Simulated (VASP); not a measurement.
# RuSe (F-43m) in VASP: a series of runs

The runs below take RuSe through single point, with PBE+U, r2SCAN+U.

Program: VASP 6.6.1. These are calculated values, not measurements. Logs are shortened: lines on timing, memory, paths and dates and some standing lists are left out, and cuts for length are marked.

**1. The crystal as given**

The structure is cubic, space group F-43m (No. 216). Conventional cell: a = 5.813 Å, b = 5.813 Å, c = 5.813 Å, α = 90.00°, β = 90.00°, γ = 90.00°. Ru (site symmetry -43m) is surrounded by 4 Se at 2.52 Å. Around Se (site symmetry -43m) lie 4 Ru at 2.52 Å.

The cell comes from a database or a generator and needn't be the stable form of this composition.

**2. Single point, PBE+U, collinear spin, ferromagnetic start**

Contents of INCAR:

```
  ALGO = Fast
  EDIFF = 1E-7
  ENCUT = 520
  GGA = PE
  ISIF = 2
  ISMEAR = 0
  ISPIN = 2
  LASPH = True
  LCHARG = False
  LDAU = True
  LDAUJ = 0 0
  LDAUL = 2 -1
  LDAUPRINT = 1
  LDAUTYPE = 2
  LDAUU = 4 0
  LMAXMIX = 4
  LORBIT = 11
  LREAL = False
  LWAVE = False
  MAGMOM = 1 0
  NELM = 100
  NUPDOWN = 4
  PREC = Accurate
  SIGMA = 0.05
```

Contents of KPOINTS:

```
k-points
0
Gamma
  6 6 6
```

Contents of POSCAR:

```
RuSe
1.0
    0.0000000000      2.9063344000      2.9063344000
    2.9063344000      0.0000000000      2.9063344000
    2.9063344000      2.9063344000      0.0000000000
Ru Se
1 1
Direct
    0.0000000000      0.0000000000      0.0000000000
    0.2500000000      0.2500000000      0.2500000000
```

Potentials or basis: VASP PAW PBE potentials, release 64 (Ru_pv, Se).

The run is started by

```bash
cat potpaw_PBE.64/Ru_pv/POTCAR potpaw_PBE.64/Se/POTCAR > POTCAR
mpirun -np 1 vasp_std > vasp.out
```

OUTCAR:

```text
EDIFF = 1E-7
   ENCUT = 520
   GGA = PE
   ISIF = 2
   ISMEAR = 0
   ISPIN = 2
   LASPH = True
   LORBIT = 11
   LREAL = False
   NELM = 100
   NUPDOWN = 4
   PREC = Accurate

 ion  position               nearest neighbor table
   1  0.000  0.000  0.000-   2 2.52   2 2.52   2 2.52   2 2.52
   2  0.250  0.250  0.250-   1 2.52   1 2.52   1 2.52   1 2.52

  LATTYP: Found a face centered cubic cell.
 ALAT       =     5.8126688000

  Lattice vectors:

 A1 = (   0.0000000000,   2.9063344000,   2.9063344000)
 A2 = (   2.9063344000,   0.0000000000,   2.9063344000)
 A3 = (   2.9063344000,   2.9063344000,   0.0000000000)

Analysis of symmetry for initial positions (statically):
=====================================================================
 Subroutine PRICEL returns:
 Original cell was already a primitive cell.

 Routine SETGRP: Setting up the symmetry group for a
 face centered cubic supercell.

 Subroutine GETGRP returns: Found 24 space group operations
 (whereof 24 operations were pure point group operations)
 out of a pool of 48 trial point group operations.

The static configuration has the point symmetry T_d .

Analysis of symmetry for dynamics (positions and initial velocities):
=====================================================================
 Subroutine PRICEL returns:
 Original cell was already a primitive cell.

 Routine SETGRP: Setting up the symmetry group for a
 face centered cubic supercell.

 Subroutine GETGRP returns: Found 24 space group operations
 (whereof 24 operations were pure point group operations)
 out of a pool of 48 trial point group operations.

The dynamic configuration has the point symmetry T_d .

Analysis of structural, dynamic, and magnetic symmetry:
=====================================================================
 Subroutine PRICEL returns:
 Original cell was already a primitive cell.

 Routine SETGRP: Setting up the symmetry group for a
 face centered cubic supercell.

 Subroutine GETGRP returns: Found 24 space group operations
 (whereof 24 operations were pure point group operations)
 out of a pool of 48 trial point group operations.

The overall configuration has the point symmetry T_d .

 Subroutine INISYM returns: Found 24 space group operations
 (whereof 24 operations are pure point group operations),
 and found     1 'primitive' translations

----------------------------------------------------------------------------------------

                                     Primitive cell

  volume of cell :      49.0983

  direct lattice vectors                    reciprocal lattice vectors
[... 168 lines left out ...]
 val. band max:        5.9389302978   @ k =   0.0000   0.0000   0.0000
 cond. band min:       4.6816864791   @ k =   0.5000   0.3333   0.1667
 fundamental gap:     -1.2572438187
 Fermi energy:         5.9542139415

 spin component 1

 k-point     1 :       0.0000    0.0000    0.0000
  band No.  band energies     occupation
      1     -39.7930      1.00000
      2     -39.7930      1.00000
      3     -39.7930      1.00000
      4      -9.2084      1.00000
      5      -1.4914      1.00000
      6      -1.4914      1.00000
      7      -1.4914      1.00000
      8      -0.0346      1.00000
      9      -0.0346      1.00000
     10       5.8507      0.99829
     11       5.9389      0.66724
     12       5.9389      0.66724
[... 258 lines left out ...]
      1     -39.8016      1.00000
      2     -39.7977      1.00000
      3     -39.7966      1.00000
      4      -8.5701      1.00000
      5      -1.4327      1.00000
      6      -0.5491      1.00000
      7      -0.4982      1.00000
      8       0.1024      1.00000
      9       0.9290      1.00000
     10       1.0443      1.00000
     11       2.1674      1.00000
     12       3.0379      1.00000
     13       9.5747      0.00000
     14      10.7868      0.00000
     15      12.8953      0.00000
 Fermi energy:         4.6557022157

 spin component 2

 k-point     1 :       0.0000    0.0000    0.0000
  band No.  band energies     occupation
      1     -37.2793      1.00000
      2     -37.2793      1.00000
      3     -37.2793      1.00000
      4      -8.7764      1.00000
      5       0.8963      1.00000
      6       0.8963      1.00000
      7       0.8963      1.00000
      8       5.3501      0.00000
      9       5.3501      0.00000
     10       6.4728      0.00000
     11       8.1725      0.00000
     12       8.1725      0.00000
[... 259 lines left out ...]
      2     -37.2848      1.00000
      3     -37.2836      1.00000
      4      -8.0377      1.00000
      5       0.3079      1.00000
      6       1.1723      1.00000
      7       1.6657      1.00000
      8       3.6150      1.00000
      9       4.3833      1.00000
     10       5.1554      0.00000
     11       5.8148      0.00000
     12       6.6645      0.00000
     13      10.6460      0.00000
     14      12.1500      0.00000
     15      13.6277      0.00000

------------------------ aborting loop because EDIFF is reached ----------------------------------------

  FORCE on cell =-STRESS in cart. coord.  units (eV):
  Direction    XX          YY          ZZ          XY          YZ          ZX
  --------------------------------------------------------------------------------------
  -------------------------------------------------------------------------------------
  Total        2.8836428      2.8836428      2.8836428     -0.0000000      0.0000000      0.0000000
  in kB       94.0990650     94.0990650     94.0990650     -0.0000000      0.0000000      0.0000000
  external PRESSURE =      94.0990650 kB  Pullay stress =       0.0000000 kB

 VOLUME and BASIS-vectors are now :
 -----------------------------------------------------------------------------
  energy-cutoff  :      520.00
  volume of cell :       49.10
      direct lattice vectors                 reciprocal lattice vectors
     0.000000000  2.906334400  2.906334400    -0.172038015  0.172038015  0.172038015
     2.906334400  0.000000000  2.906334400     0.172038015 -0.172038015  0.172038015
     2.906334400  2.906334400  0.000000000     0.172038015  0.172038015 -0.172038015

 POSITION                                       TOTAL-FORCE (eV/Angst)
 -----------------------------------------------------------------------------------
      0.00000      0.00000      0.00000         0.000000      0.000000      0.000000
      1.45317      1.45317      1.45317        -0.000000     -0.000000     -0.000000
 -----------------------------------------------------------------------------------
    total drift:                               -0.000000     -0.000000     -0.000000

  FREE ENERGIE OF THE ION-ELECTRON SYSTEM (eV)
  ---------------------------------------------------
  free  energy   TOTEN  =        -7.2020209961 eV

  energy  without entropy=       -7.1989430435  energy(sigma->0) =       -7.20048202

 total charge

# of ion       s       p       d       tot
------------------------------------------
    1        0.299   6.190   5.792  12.281
    2        1.437   2.441   0.066   3.943
--------------------------------------------------
tot          1.736   8.631   5.857  16.224

 magnetization (x)

# of ion       s       p       d       tot
------------------------------------------
    1        0.046   0.074   3.170   3.290
    2        0.032   0.260   0.010   0.302
--------------------------------------------------
tot          0.079   0.334   3.180   3.593
```

OSZICAR:

```text
N       E                     dE             d eps       ncg     rms          rms(c)
DAV:   1     0.139275225864E+03    0.13928E+03   -0.10787E+04  1056   0.118E+03
DAV:   2    -0.149857591895E+01   -0.14077E+03   -0.13705E+03  1163   0.299E+02
DAV:   3    -0.513260352289E+01   -0.36340E+01   -0.36150E+01  1142   0.498E+01
[... 11 lines left out ...]
RMM:  15    -0.720200298342E+01   -0.43538E-04   -0.58794E-05  1132   0.710E-02    0.154E-02
RMM:  16    -0.720201930300E+01   -0.16320E-04   -0.38332E-05  1113   0.587E-02    0.874E-03
RMM:  17    -0.720201915095E+01    0.15205E-06   -0.74295E-06  1221   0.207E-02    0.525E-03
RMM:  18    -0.720202081745E+01   -0.16665E-05   -0.19106E-06  1088   0.108E-02    0.170E-03
RMM:  19    -0.720202098348E+01   -0.16604E-06   -0.64260E-07   984   0.437E-03    0.922E-04
RMM:  20    -0.720202099606E+01   -0.12576E-07   -0.82879E-08   724   0.194E-03
   1 F= -.72020210E+01 E0= -.72004820E+01  d E =-.307795E-02  mag=     4.0000
```

Wall time 28 s (1 thread of Intel Xeon Platinum 8488C (Sapphire Rapids), shared host); peak memory 0.2 GiB.

What came out:

* Free energy: -7.2020 eV
* Pressure: 9.4 GPa
* Net moment: 4.00 μB per cell
* Site moments: Ru +3.29; Se +0.30 μB
* Valence electrons inside the program's atomic spheres: Ru 12.28; Se 3.94

Eigenvalues of the final occupation matrices:
| site | spin | trace | eigenvalues |
| --- | --- | --- | --- |
| site 1 d | 1 | 4.51 | 0.90 0.90 0.90 0.90 0.90 |
| site 1 d | 2 | 1.32 | 0.10 0.10 0.38 0.38 0.38 |

Caveat: the moment is held away from its start; the total moment is fixed, so each spin has its own Fermi level. The state reached can hang on the start; a lower one may exist.

**3. Single point, PBE+U, collinear spin, antiferromagnetic start**

Contents of INCAR:

```
SYSTEM = RuSe
ALGO = Normal ; EDIFF = 1E-7
ENCUT = 520 ; GGA = PE
ISIF = 2 ; ISMEAR = 0
ISPIN = 2 ; LASPH = .True.
LCHARG = .False. ; LDAU = .True.
LDAUJ = 0 0 ; LDAUL = 2 -1
LDAUPRINT = 1 ; LDAUTYPE = 2
LDAUU = 4 0 ; LMAXMIX = 4
LORBIT = 11 ; LREAL = .False.
LWAVE = .False. ; MAGMOM = 1 -1 0 0
NELM = 60 ; PREC = Accurate
SIGMA = 0.05
```

Contents of KPOINTS:

```
k-points
0
Gamma
  6 6 6
  0 0 0
```

Contents of POSCAR:

```
RuSe
1.0
    0.0000000000      2.9063344000      2.9063344000
    2.9063344000      0.0000000000      2.9063344000
    5.8126688000      5.8126688000      0.0000000000
Ru Se
2 2
Direct
    0.0000000000      0.0000000000      0.0000000000
    0.0000000000      0.0000000000      0.5000000000
    0.2500000000      0.2500000000      0.1250000000
    0.2500000000      0.2500000000      0.6250000000
```

Potentials or basis: VASP PAW PBE potentials, release 64 (Ru_pv, Se).

The run is started by

```bash
cat potpaw_PBE.64/Ru_pv/POTCAR potpaw_PBE.64/Se/POTCAR > POTCAR
mpirun -np 1 vasp_std > vasp.out
```

OUTCAR:

```text
SYSTEM = RuSe
   EDIFF = 1E-7
   ENCUT = 520
   GGA = PE
   ISIF = 2
   ISMEAR = 0
   ISPIN = 2
   LASPH = .True.
   LORBIT = 11
   LREAL = .False.
   NELM = 60
   PREC = Accurate

 ion  position               nearest neighbor table
   1  0.000  0.000  0.000-   4 2.52   3 2.52   3 2.52   3 2.52
   2  0.000  0.000  0.500-   3 2.52   4 2.52   4 2.52   4 2.52
   3  0.250  0.250  0.125-   1 2.52   1 2.52   2 2.52   1 2.52
   4  0.250  0.250  0.625-   2 2.52   2 2.52   1 2.52   2 2.52

  LATTYP: Found a trigonal (rhomboedric) cell.
 ALAT       =     7.1190363019
 COS(alpha) =     0.8333333333

  Lattice vectors:

 A1 = (   5.8126688000,   2.9063344000,  -2.9063344000)
 A2 = (   2.9063344000,   2.9063344000,  -5.8126688000)
 A3 = (   2.9063344000,   5.8126688000,  -2.9063344000)

Analysis of symmetry for initial positions (statically):
=====================================================================
 Subroutine PRICEL returns following result:

  LATTYP: Found a face centered cubic cell.
 ALAT       =     5.8126688000
[... 12 lines left out ...]
 Subroutine GETGRP returns: Found  6 space group operations
 (whereof  6 operations were pure point group operations)
 out of a pool of 12 trial point group operations.

The static configuration has the point symmetry C_3v.

Analysis of symmetry for dynamics (positions and initial velocities):
=====================================================================
 Subroutine PRICEL returns following result:

  LATTYP: Found a face centered cubic cell.
 ALAT       =     5.8126688000
[... 12 lines left out ...]
 Subroutine GETGRP returns: Found  6 space group operations
 (whereof  6 operations were pure point group operations)
 out of a pool of 12 trial point group operations.

[... 244 lines left out ...]
  o =  0.8352  v =  0.0000  0.0000  0.0000  0.0000  0.0000  0.0598  0.0299 -0.9973  0.0299 -0.0000      0.0000  0.0000  0.0000  0.0000  0.0000  0.0000  0.0000  0.0000  0.0000  0.0000

 number of electron      40.0000008 magnetization       0.0000000

 Free energy of the ion-electron system (eV)
  ---------------------------------------------------
  ext. energy  EPLUGINS =         0.00000000
  ---------------------------------------------------
  free energy    TOTEN  =       -16.01087055 eV

  energy without entropy =      -16.00480031  energy(sigma->0) =      -16.00783543

 E-fermi :   4.2520     XC(G=0):  -9.6792

 val. band max:        4.2514901109   @ k =   0.3333   0.3333   0.0000
 cond. band min:       4.2532016691   @ k =   0.5000   0.0000   0.5000
 fundamental gap:      0.0017115582
 Fermi energy:         4.2520088571

 spin component 1

 k-point     1 :       0.0000    0.0000    0.0000
  band No.  band energies     occupation
      1     -38.3015      1.00000
      2     -38.2467      1.00000
      3     -38.2467      1.00000
      4     -36.8967      1.00000
      5     -36.8966      1.00000
      6     -36.7854      1.00000
[... 1289 lines left out ...]
     23       6.6974      0.00000
     24       6.9763      0.00000

 [... further k-points ...]

------------------------ aborting loop because EDIFF is reached ----------------------------------------

  FORCE on cell =-STRESS in cart. coord.  units (eV):
  Direction    XX          YY          ZZ          XY          YZ          ZX
  --------------------------------------------------------------------------------------
  -------------------------------------------------------------------------------------
  Total       -1.7413967     -1.7413967     -1.7413967      0.3097516     -0.3097516     -0.3097516
  in kB      -28.4126388    -28.4126388    -28.4126388      5.0539096     -5.0539096     -5.0539096
  external PRESSURE =     -28.4126388 kB  Pullay stress =       0.0000000 kB

 VOLUME and BASIS-vectors are now :
 -----------------------------------------------------------------------------
  energy-cutoff  :      520.00
  volume of cell :       98.20
      direct lattice vectors                 reciprocal lattice vectors
     0.000000000  2.906334400  2.906334400    -0.172038015  0.172038015  0.172038015
     2.906334400  0.000000000  2.906334400     0.172038015 -0.172038015  0.172038015
     5.812668800  5.812668800  0.000000000     0.086019007  0.086019007 -0.086019007

 POSITION                                       TOTAL-FORCE (eV/Angst)
 -----------------------------------------------------------------------------------
      0.00000      0.00000      0.00000        -0.020540     -0.020540      0.020540
      2.90633      2.90633      0.00000        -0.020540     -0.020540      0.020540
      1.45317      1.45317      1.45317         0.020540      0.020540     -0.020540
      4.35950      4.35950      1.45317         0.020540      0.020540     -0.020540
 -----------------------------------------------------------------------------------
    total drift:                                0.000057      0.000057     -0.000057

  FREE ENERGIE OF THE ION-ELECTRON SYSTEM (eV)
  ---------------------------------------------------
  free  energy   TOTEN  =       -16.0108705542 eV

  energy  without entropy=      -16.0048003141  energy(sigma->0) =      -16.00783543

 total charge

# of ion       s       p       d       tot
------------------------------------------
    1        0.275   6.140   6.068  12.483
    2        0.275   6.140   6.068  12.483
    3        1.442   2.323   0.075   3.840
    4        1.442   2.323   0.075   3.840
--------------------------------------------------
tot          3.435  16.926  12.286  32.646

 magnetization (x)

# of ion       s       p       d       tot
------------------------------------------
    1        0.014   0.020   1.794   1.828
    2       -0.014  -0.020  -1.794  -1.828
    3        0.001  -0.135   0.006  -0.129
    4       -0.001   0.135  -0.006   0.129
--------------------------------------------------
tot          0.000   0.000   0.000   0.000
```

stdout:

```text
POSCAR found type information on POSCAR RuSe
 POSCAR found :  2 types and       4 ions
 scaLAPACK will be used
 LDA part: xc-table for (Slater+PW92), standard interpolation
 POSCAR, INCAR and KPOINTS ok, starting setup
 FFT: planning ... GRIDC
 FFT: planning ... GRID_SOFT
 FFT: planning ... GRID
 WAVECAR not read
 entering main loop
```

Wall time 2.8 min (1 thread of Intel Xeon Platinum 8488C (Sapphire Rapids), shared host); peak memory 0.35 GiB.

The run converged, but a check on its numbers failed (symmetry, net force, bounds or a known fault of this set-up), so they aren't taken as properties of the crystal.

Caveat: the result breaks the symmetry of the cell.

**4. Single point, PBE+U, collinear spin, zero start**

Contents of INCAR:

```
PREC = Accurate
ENCUT = 520
EDIFF = 1E-6
ISMEAR = 0
SIGMA = 0.05
LREAL = F
LASPH = T
NELM = 60
ALGO = Normal
ISIF = 2
LWAVE = F
LCHARG = F
ISPIN = 2
MAGMOM = 0 0
LORBIT = 11
LMAXMIX = 4
LDAU = T
LDAUTYPE = 2
LDAUL = 2 -1
LDAUU = 4 0
LDAUJ = 0 0
LDAUPRINT = 1
GGA = PE
NBANDS = 21
```

Contents of KPOINTS:

```
regular mesh
0
Gamma
  6 6 6
```

Contents of POSCAR:

```
RuSe
1.0
    0.0000000000      2.9063344000      2.9063344000
    2.9063344000      0.0000000000      2.9063344000
    2.9063344000      2.9063344000      0.0000000000
Ru Se
1 1
Direct
    0.0000000000      0.0000000000      0.0000000000
    0.2500000000      0.2500000000      0.2500000000
```

The run is started by

```bash
cat potpaw_PBE.64/Ru_pv/POTCAR potpaw_PBE.64/Se/POTCAR > POTCAR
mpirun -np 1 vasp_std > vasp.out
```

Wall time 22 s (1 thread of Intel Xeon Platinum 8488C (Sapphire Rapids), shared host); peak memory 0.21 GiB.

The run converged. Its results:

* Free energy: -7.6149 eV
* Pressure: -11.7 GPa
* Band gap on the k mesh: none (metal or under the smearing width)
* Net moment: 0.00 μB per cell
* Valence electrons inside the program's atomic spheres: Ru 12.52; Se 3.79

Levels at points of the mesh, in eV from the Fermi level:
Spin up:
```
           k point  band 8  band 9  band 10  band 11  band 12  band 13
(0.00, 0.00, 0.00)   -2.24   -2.24     1.38     2.67     2.67     2.67
(0.50, 0.00, 0.00)   -1.90   -1.90    -0.93     1.17     1.17     3.70
(0.50, 0.50, 0.00)   -1.86   -1.58    -1.46    -0.25    -0.25     4.58
```
Spin down:
```csv
k point,band 6,band 7,band 8,band 9,band 10,band 11,band 12,band 13,band 14,band 15
"(0.00, 0.00, 0.00)",-4.48,-4.48,-2.24,-2.24,1.38,2.67,2.67,2.67,7.06,7.06
"(0.50, 0.00, 0.00)",-4.29,-4.29,-1.90,-1.90,-0.93,1.17,1.17,3.70,7.75,7.81
"(0.50, 0.50, 0.00)",-3.67,-3.67,-1.86,-1.58,-1.46,-0.25,-0.25,4.58,5.90,9.77
```

Eigenvalues of the final occupation matrices:
```tsv
site	spin	trace	eigenvalues
site 1 d	1	3.09	0.50 0.50 0.50 0.79 0.79
site 1 d	2	3.09	0.50 0.50 0.50 0.79 0.79
```

(Part 1 of 2 ends here.)
